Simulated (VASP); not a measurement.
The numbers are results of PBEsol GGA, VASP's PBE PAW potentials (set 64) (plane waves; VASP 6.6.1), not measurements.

Gaps are without spin-orbit coupling.

Problem. Order these relaxed crystals by band gap, smallest first: NaI, Fm-3m (225); Mg2Si, Fm-3m (225); TiO2, Pbcn (60); BN, P6_3mc (186).

Solution. Mg2Si, Fm-3m (225) (0.11 eV), TiO2, Pbcn (60) (2.61 eV), NaI, Fm-3m (225) (3.60 eV), BN, P6_3mc (186) (4.95 eV)
